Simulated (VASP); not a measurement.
# PrSi2Ag2 (P1) in VASP: single point with PBE

Aim: the single point of PrSi2Ag2 with PBE.

Everything below comes from runs of VASP 6.6.1. Logs are shortened: lines on timing, memory, paths and dates and some standing lists are left out, and cuts for length are marked.

## 1. The cell of the first run

The typed cell holds 5 atoms: a = 4.305 Å, b = 4.297 Å, c = 6.227 Å, α = 69.96°, β = 69.68°, γ = 90.21°.

## 2. Single point, PBE

INCAR reads:

```
SYSTEM = PrSi2Ag2
ALGO = Normal
EDIFF = 1E-6
ENCUT = 600
GGA = PE
GGA_COMPAT = .FALSE.
ISIF = 2
ISMEAR = 0
LASPH = .TRUE.
LCHARG = .TRUE.
LELF = .TRUE.
LMAXMIX = 6
LREAL = .FALSE.
LVHAR = .TRUE.
LWAVE = .FALSE.
NBANDS = 30
NELM = 200
PREC = Accurate
SIGMA = 0.1021
```

KPOINTS reads:

```
Automatic mesh
0
Gamma
  5 5 4
  0 0 0.5
```

POSCAR reads:

```
PrSi2Ag2
1.0
   -0.0077450000      4.3045750000     -0.0072530000
    4.2970600000     -0.0077450000      0.0025150000
    2.1414860000      2.1575600000     -5.4350980000
Pr Ag Si
1 2 2
Direct
    0.0021460000      0.0836380000      0.9848900000
    0.7557990000      0.2944540000      0.4646490000
    0.2533350000      0.7443190000      0.5185930000
    0.3822370000      0.3928660000      0.2445780000
    0.5896740000      0.7080070000      0.7368140000
```

Potentials or basis: VASP PAW PBE potentials, release 64 (Pr, Ag, Si).

Run with:

```sh
cat potpaw_PBE.64/Pr/POTCAR potpaw_PBE.64/Ag/POTCAR potpaw_PBE.64/Si/POTCAR > POTCAR
mpirun -np 1 vasp_std > vasp.out
```

OUTCAR:

```text
SYSTEM = PrSi2Ag2
   EDIFF = 1E-6
   ENCUT = 600
   GGA = PE
   ISIF = 2
   ISMEAR = 0
   LASPH = .TRUE.
   LREAL = .FALSE.
   NELM = 200
   PREC = Accurate

 ion  position               nearest neighbor table
   1  0.002  0.084  0.985-   3 3.13   4 3.16   4 3.22   5 3.22   5 3.23   2 3.25   2 3.52   3 3.53
                             2 3.54   3 3.57   2 3.58
   2  0.756  0.294  0.465-   4 2.40   5 2.44   4 2.52   5 2.79   3 2.92   3 3.05   3 3.06   3 3.21
                             1 3.25   1 3.52   1 3.54   1 3.58
   3  0.253  0.744  0.519-   5 2.28   4 2.57   4 2.66   5 2.68   2 2.92   2 3.05   2 3.06   1 3.13
                             2 3.21   1 3.53   1 3.57
   4  0.382  0.393  0.245-   2 2.40   2 2.52   3 2.57   3 2.66   5 2.78   1 3.16   1 3.22
   5  0.590  0.708  0.737-   3 2.28   2 2.44   3 2.68   4 2.78   2 2.79   1 3.22   1 3.23

  LATTYP: Found a triclinic cell.
 ALAT       =     4.2970677158
 B/A-ratio  =     1.4179989871
 C/A-ratio  =     2.4661131638
 COS(alpha) =     0.0001413094
 COS(beta)  =     0.6066503791
 COS(gamma) =     0.7077641990

  Lattice vectors:

 A1 = (  -4.2970600000,   0.0077450000,  -0.0025150000)
 A2 = (  -4.3048050000,   4.3123200000,  -0.0097680000)
 A3 = (  -6.4371440000,  -6.4361000000,  -5.4256220000)

Analysis of symmetry for initial positions (statically):
=====================================================================
 Subroutine PRICEL returns:
 Original cell was already a primitive cell.

 Routine SETGRP: Setting up the symmetry group for a
 triclinic supercell.

 Subroutine GETGRP returns: Found  1 space group operations
 (whereof  1 operations were pure point group operations)
 out of a pool of  2 trial point group operations.

The static configuration has the point symmetry C_1 .

Analysis of symmetry for dynamics (positions and initial velocities):
=====================================================================
 Subroutine PRICEL returns:
 Original cell was already a primitive cell.

 Routine SETGRP: Setting up the symmetry group for a
 triclinic supercell.

 Subroutine GETGRP returns: Found  1 space group operations
 (whereof  1 operations were pure point group operations)
 out of a pool of  2 trial point group operations.

The dynamic configuration has the point symmetry C_1 .

 Subroutine INISYM returns: Found  1 space group operations
 (whereof  1 operations are pure point group operations),
 and found     1 'primitive' translations

----------------------------------------------------------------------------------------

                                     Primitive cell

  volume of cell :     100.4886

  direct lattice vectors                    reciprocal lattice vectors
    -0.007745000  4.304575000 -0.007253000     0.000364903  0.232467361  0.092425880
     4.297060000 -0.007745000  0.002515000     0.232664499  0.000573468  0.091899918
     2.141486000  2.157560000 -5.435098000     0.000107175 -0.000309956 -0.184070138

  length of vectors
     4.304588078  4.297067716  6.227464790     0.250167445  0.250157336  0.184070430

  position of ions in fractional coordinates (direct lattice)
     0.002146000  0.083638000  0.984890000
     0.755799000  0.294454000  0.464649000
     0.253335000  0.744319000  0.518593000
     0.382237000  0.392866000  0.244578000
     0.589674000  0.708007000  0.736814000

  ion indices of the primitive-cell ions
   primitive index   ion index
                 1           1
                 2           2
                 3           3
                 4           4
                 5           5

----------------------------------------------------------------------------------------

 KPOINTS: Automatic mesh

Automatic generation of k-mesh.
 Grid dimensions read from file:
 generate k-points for:    5    5    4

 Generating k-lattice:

  Cartesian coordinates                     Fractional coordinates (reciprocal lattice)
     0.000072981  0.046493472  0.018485176     0.200000000  0.000000000  0.000000000
     0.046532900  0.000114694  0.018379984    -0.000000000  0.200000000  0.000000000
     0.000026794 -0.000077489 -0.046017534     0.000000000  0.000000000  0.250000000

  Length of vectors
     0.050033489  0.050031467  0.046017607

  Shift w.r.t. Gamma in fractional coordinates (k-lattice)
     0.000000000  0.000000000  0.500000000

 Subroutine IBZKPT returns following result:
 ===========================================

 Found     50 irreducible k-points:

 Following reciprocal coordinates:
            Coordinates               Weight
  0.000000  0.000000  0.125000      2.000000
  0.200000  0.000000  0.125000      2.000000
  0.400000 -0.000000  0.125000      2.000000
 -0.400000 -0.000000  0.125000      2.000000
 -0.200000 -0.000000  0.125000      2.000000
 -0.000000  0.200000  0.125000      2.000000
[... 16 lines left out ...]
  0.400000 -0.200000  0.125000      2.000000
 -0.400000 -0.200000  0.125000      2.000000
 [... further k-points ...]
   k-points           NKPTS =     50   k-points in BZ     NKDIM =     50   number of bands    NBANDS=     30
   number of dos      NEDOS =    301   number of ions     NIONS =      5
   total plane-waves  NPLWV =  64800
   dimension x,y,z NGX =    36 NGY =   36 NGZ =   50
   dimension x,y,z NGXF=    72 NGYF=   72 NGZF=  100
   ions per type =               1   2   2
   NGX,Y,Z   is equivalent  to a cutoff of  13.90, 13.93, 13.35 a.u.
   NGXF,Y,Z  is equivalent  to a cutoff of  27.81, 27.86, 26.70 a.u.
 SYSTEM =  PrSi2Ag2
   PREC   = accura    normal or accurate (medium, high low for compatibility)
   ISTART =      0    job   : 0-new  1-cont  2-samecut
   ICHARG =      2    charge: 1-file 2-atom 10-const
   ISPIN  =      1    spin polarized calculation?
   LNONCOLLINEAR =      F non collinear calculations
   LSORBIT =      F    spin-orbit coupling
   LASPH  =      T    aspherical Exc in radial PAW
   ENCUT  =  600.0 eV  44.10 Ry    6.64 a.u.   8.60  8.58 12.44*2*pi/ulx,y,z
   NELM   =    200;   NELMIN=  2; NELMDL= -5     # of ELM steps
   EDIFF  = 0.1E-05   stopping-criterion for ELM
   LREAL  =      F    real-space projection
   EDIFFG = 0.1E-04   stopping-criterion for IOM
   NSW    =      0    number of steps for IOM
   IBRION =     -1    ionic relax: 0-MD 1-quasi-New 2-CG
   NFREE  =      0    steps in history (QN), initial steepest desc. (CG)
   ISIF   =      2    stress and relaxation
   ISYM   =      2    0-nonsym 1-usesym 2-fastsym
   POTIM  = 0.5000    time-step for ionic-motion
   TEBEG  =    0.0;   TEEND  =   0.0 temperature during run
   PSTRESS=    0.0 pullay stress
   NELECT =      43.0000    total number of electrons
   NUPDOWN=      -1.0000    fix difference up-down
   EMIN   =  10.00;   EMAX   =-10.00  energy-range for DOS
   EFERMI =   0.00;   METHOD = LEGACY
   ISMEAR =     0;   SIGMA  =   0.10  broadening in eV -4-tet -1-fermi 0-gaus
   EFERMI_NEDOS =   21; number of points for ismear=-14 and -15
   IALGO  =     38    algorithm
   IMIX   =      4    mixing-type and parameters
     AMIX     =   0.40;   BMIX     =  1.00
     AMIX_MAG =   1.60;   BMIX_MAG =  1.00
  volume/ion in A,a.u.               =      20.10       135.63
  Fermi-wavevector in a.u.,A,eV,Ry     =   1.233650  2.331261 20.706606  1.521893
  Thomas-Fermi vector in A             =   2.368372
   LORBIT       =      0    0 simple, 1 ext, 2 COOP (PROOUT), +10 PAW based schemes
   GGA     = PE    functional components
   LHFCALC =     F    Hartree Fock is set to
   AEXX    =    0.0000 exact exchange contribution
   IVDW    =     0    specifies the selected vdW correction
   LEPSILON=     F    determine dielectric tensor
   LRPA    =     F    only Hartree local field effects (RPA)
 non-spin polarized calculation
 Gauss-broadening in eV      SIGMA  =   0.10
  energy-cutoff  :      600.00
  volume of cell :      100.49
 maximum number of plane-waves:      3385
 NGX is ok and might be reduce to    36
   NGX = 17   NGY = 17   NGZ = 25

 number of electron      42.9999999 magnetization

 Free energy of the ion-electron system (eV)
  ---------------------------------------------------
  ext. energy  EPLUGINS =         0.00000000
  ---------------------------------------------------
  free energy    TOTEN  =       -22.22000665 eV

  energy without entropy =      -22.10162986  energy(sigma->0) =      -22.16081825

 E-fermi :   7.7953     XC(G=0): -10.9479

 val. band max:        7.7940878231   @ k =  -0.2000  -0.2000   0.3750
 cond. band min:       7.7985474868   @ k =  -0.0000  -0.2000   0.1250
 fundamental gap:      0.0044596637
 Fermi energy:         7.7953278220

 k-point     1 :       0.0000    0.0000    0.1250
  band No.  band energies     occupation
      1     -28.1194      2.00000
      2     -10.2542      2.00000
      3     -10.0881      2.00000
      4     -10.0633      2.00000
      5      -2.2968      2.00000
      6      -0.6325      2.00000
[... 22 lines left out ...]
     29       9.3931      0.00000
     30      10.5190      0.00000

 k-point     2 :       0.2000    0.0000    0.1250
  band No.  band energies     occupation
      1     -28.1168      2.00000
      2     -10.2434      2.00000
      3     -10.1330      2.00000
      4     -10.0804      2.00000
      5      -2.0527      2.00000
      6      -0.4720      2.00000
[... 22 lines left out ...]
     29       9.3980      0.00000
     30      10.4002      0.00000

 k-point     3 :       0.4000   -0.0000    0.1250
  band No.  band energies     occupation
      1     -28.1126      2.00000
      2     -10.2565      2.00000
      3     -10.2201      2.00000
      4     -10.0684      2.00000
      5      -1.3403      2.00000
      6      -0.3938      2.00000
[... 682 lines left out ...]
     29       9.9815      0.00000
     30      10.5556      0.00000

 k-point    24 :      -0.4000   -0.2000    0.1250
  band No.  band energies     occupation
      1     -28.1099      2.00000
      2     -10.2458      2.00000
      3     -10.2130      2.00000
      4     -10.1319      2.00000
      5      -1.0541      2.00000
      6      -0.5591      2.00000
[... 22 lines left out ...]
     29       9.2251      0.00000
     30      10.0019      0.00000

 [... further k-points ...]

------------------------ aborting loop because EDIFF is reached ----------------------------------------

  FORCE on cell =-STRESS in cart. coord.  units (eV):
  Direction    XX          YY          ZZ          XY          YZ          ZX
  --------------------------------------------------------------------------------------
  -------------------------------------------------------------------------------------
  Total        0.0646060      2.3297242     -1.4646096      0.5494975     -1.8834644      0.5174878
  in kB        1.0300689     37.1448096    -23.3515384      8.7611139    -30.0297033      8.2507563
  external PRESSURE =       4.9411134 kB  Pullay stress =       0.0000000 kB

 VOLUME and BASIS-vectors are now :
 -----------------------------------------------------------------------------
  energy-cutoff  :      600.00
  volume of cell :      100.49
      direct lattice vectors                 reciprocal lattice vectors
    -0.007745000  4.304575000 -0.007253000     0.000364903  0.232467361  0.092425880
     4.297060000 -0.007745000  0.002515000     0.232664499  0.000573468  0.091899918
     2.141486000  2.157560000 -5.435098000     0.000107175 -0.000309956 -0.184070138

 POSITION                                       TOTAL-FORCE (eV/Angst)
 -----------------------------------------------------------------------------------
      2.46851      2.13355     -5.35278        -0.608603     -0.089312     -0.158071
      2.25447      4.25362     -2.53015         0.864546      0.744477     -0.344670
      4.30698      2.20363     -2.81857         0.178821     -1.875513      1.066953
      2.20897      2.17002     -1.33109         0.112366     -0.703320      2.102460
      4.61566      4.12253     -4.00715        -0.547130      1.923668     -2.666673
 -----------------------------------------------------------------------------------
    total drift:                                0.000062     -0.000037     -0.000049

  FREE ENERGIE OF THE ION-ELECTRON SYSTEM (eV)
  ---------------------------------------------------
  free  energy   TOTEN  =       -22.2200066512 eV

  energy  without entropy=      -22.1016298572  energy(sigma->0) =      -22.16081825
```

Wall time 5.6 min (1 thread of Intel Xeon 8481C, shared host); peak memory 0.39 GiB.

What came out:

```
Free energy            : -22.2200 eV
Pressure               : 0.5 GPa
Largest force          : 3.333 eV/Å
Band gap on the k mesh : zero (an odd number of electrons rules out a gap without spin polarisation)
```

Forces on the atoms (eV/Å):
```
Pr  -0.609 -0.089 -0.158
Ag   0.865  0.744 -0.345
Ag   0.179 -1.876  1.067
Si   0.112 -0.703  2.102
Si  -0.547  1.924 -2.667
```

Caveat: the stress differs along the axes, from -2 to 4 GPa; spin-orbit coupling is left out, which moves the levels of the heavy elements; semilocal functionals describe open f shells poorly, which spoils levels, moments and volumes; forces of over 1 eV/Å act on the atoms, so gaps and moduli don't describe the material at rest. Spin polarisation is off, so any magnetic state and its effect on volume and gap are missing.
